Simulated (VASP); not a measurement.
Set up this calculation in VASP 6.6.1, as the native input.

```
Task                    : density of states
Functional              : PBEsol
Potentials or basis     : VASP PAW PBE potentials, release 64 (Pa, Si)
Cutoff                  : 520 eV
k mesh                  : 8 × 8 × 8
Occupations             : gaussian, width 0.05 eV
Spin                    : collinear spin, typed start
Starting moments        : [0.05, 0.0, 0.0] μB
Dipole correction       : no
k mesh for the DOS      : 12 × 12 × 12
Occupations for the DOS : tetrahedron
Further INCAR settings  : ALGO = Normal; EDIFF = 1e-06; NBANDS = 22
```

The system is PaSi2.

```
Pa Si
1.0
     0.00000    3.22955    3.22955
     3.22955    0.00000    3.22955
     3.22955    3.22955    0.00000
Pa Si
1 2
Direct
  0.00000 0.00000 0.00000
  0.25000 0.25000 0.25000
  0.75000 0.75000 0.75000
```

The cell comes from a database or a generator and needn't be the stable form of this composition.

The input as run:

POSCAR

```
PaSi2
1.0
    0.0000000000      3.2295462442      3.2295462442
    3.2295462442      0.0000000000      3.2295462442
    3.2295462442      3.2295462442      0.0000000000
Pa Si
1 2
Direct
    0.0000000000      0.0000000000      0.0000000000
    0.2500000000      0.2500000000      0.2500000000
    0.7500000000      0.7500000000      0.7500000000
```

INCAR.step1

```
SYSTEM = PaSi2
  PREC = Accurate
  ENCUT = 520
  EDIFF = 1E-6
  ISMEAR = 0
  SIGMA = 0.05
  LREAL = .False.
  LASPH = .True.
  NELM = 150
  ALGO = Normal
  ISIF = 2
  LWAVE = .False.
  LCHARG = .True.
  ISPIN = 2
  MAGMOM = 0.05 0 0
  LMAXMIX = 6
  GGA = PS
  NBANDS = 22
```

KPOINTS.step1

```
regular mesh
0
Gamma
  8 8 8
  0 0 0
```

INCAR.step2

```
SYSTEM = PaSi2
  PREC = Accurate
  ENCUT = 520
  EDIFF = 1E-6
  ISMEAR = -5
  SIGMA = 0.05
  LREAL = .False.
  LASPH = .True.
  NELM = 150
  ALGO = Normal
  ISIF = 2
  LWAVE = .False.
  LCHARG = .False.
  ISPIN = 2
  MAGMOM = 0.05 0 0
  LORBIT = 11
  LMAXMIX = 6
  GGA = PS
  NBANDS = 22
  NEDOS = 1001
  ICHARG = 11
```

KPOINTS.step2

```
regular mesh
0
Gamma
  12 12 12
  0 0 0
```

Potentials or basis: VASP PAW PBE potentials, release 64 (Pa, Si).

Command:

```console
$ cat potpaw_PBE.64/Pa/POTCAR potpaw_PBE.64/Si/POTCAR > POTCAR
$ cp INCAR.step1 INCAR
$ cp KPOINTS.step1 KPOINTS
$ mpirun -np 1 vasp_std > vasp.out
$ cp INCAR.step2 INCAR
$ cp KPOINTS.step2 KPOINTS
$ mpirun -np 1 vasp_std > vasp.out
```

It gave:

```json
{"Net moment": "0.00 μB per cell", "Valence electrons inside the program's atomic spheres": "Pa 10.92; Si 1.67"}
```

Caveat: spin-orbit coupling is left out, which moves the levels of the heavy elements.

It took 110 s on 1 thread of Intel(R) Xeon(R) Platinum 8488C (Sapphire Rapids) (shared host), peak memory 0.35 GiB.
